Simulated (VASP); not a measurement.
Crystal: Ti2O.

```
Ti O
1.0
     2.91940    0.00000    0.00000
    -1.45970    2.52827    0.00000
     0.00000    0.00000    4.71300
Ti O
2 1
Direct
  0.33333 0.66667 0.72126
  0.66667 0.33333 0.27874
  0.00000 0.00000 0.00000
```

```yaml
Program: VASP 6.6.1
Task: single point
Functional: PBEsol
Potentials_or_basis: VASP PAW PBE potentials, release 64 (Ti_sv, O)
Cutoff: 520 eV
k_mesh: 10 × 10 × 6
Occupations: fermi-dirac, width 0.05 eV
Spin: no spin polarisation
```

On this cell: pressure 4.7 GPa; largest force 1.282 eV/Å; band gap on the k mesh none (metal or under the smearing width).

The same run follows on a disturbed copy (atoms moved at random, drawn with an rms of 0.05 Å):

```xyz
3
Lattice="2.9194 0.0000 0.0000 -1.4597 2.5283 0.0000 0.0000 0.0000 4.7130" Properties=species:S:1:pos:R:3 pbc="T T T"
Ti    0.0328    1.6730    3.4365
Ti    1.4610    0.8678    1.3371
O     0.0205    0.0285    0.0058
```

Task: What changes?

Result: The energy (extrapolated to zero smearing) moves by -2.3 meV/atom; pressure 4.8 GPa; largest force 1.288 eV/Å; band gap on the k mesh none (metal or under the smearing width).

Forces on the atoms (eV/Å):
```
Ti  -0.076  0.206  0.958
Ti   0.104 -0.003 -1.284
O   -0.029 -0.203  0.326
```

Stress tensor (GPa, compression positive):
```
 3.55 -0.33  0.08
-0.33  3.10 -0.30
 0.08 -0.30  7.71
```

Caveats: the PAW data sets were made with another functional, which shifts forces and pressure a little; semilocal functionals often make such compounds metallic where correlation or magnetic order opens a gap, which also shifts bond lengths.

Run times: of two timed runs behind this (PBEsol single point; inputs of 3 atoms), the shorter took 22 s of wall time and the longer 89 s, on one MPI rank of Intel Xeon 6975P-C (Granite Rapids). Launch command: `mpirun -np 1 vasp_std > vasp.out`. The hosts were shared with other jobs.
